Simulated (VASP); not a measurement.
**TaBeB: single point with PBEsol**

Crystal: TaBeB.

```
Ta Be B
1.0
     3.07853    0.00000    0.00000
    -1.53927    2.66609    0.00000
     0.00000    0.00000    3.07493
Ta Be B
1 1 1
Direct
  0.00000 0.00000 0.00000
  0.33333 0.66667 0.50000
  0.66667 0.33333 0.50000
```

- Program: VASP 6.6.1
- Task: single point
- Functional: PBEsol
- Potentials or basis: VASP PAW PBE potentials, release 64 (Ta_pv, Be, B)
- Cutoff: 520 eV
- k mesh: 13 × 13 × 11
- Occupations: fermi-dirac, width 0.05 eV
- Spin: no spin polarisation

```json
{
  "Pressure": "52.1 GPa",
  "Band gap on the k mesh": "zero (bands 8 and 9 overlap by 0.82 eV)"
}
```

Levels at points of the mesh, in eV from the Fermi level:
```
           k point  band 6  band 7  band 8  band 9  band 10  band 11
(0.00, 0.00, 0.00)   -3.09   -3.09   -0.16    3.49     3.49     5.95
```

Wall time 22 s on 1 thread of Intel Xeon 8481C (shared host), peak memory 0.18 GiB.

Caveat: the cell stands under pressure; the PAW data sets were made with another functional, which shifts forces and pressure a little; spin-orbit coupling is left out, which moves the levels of the heavy elements.
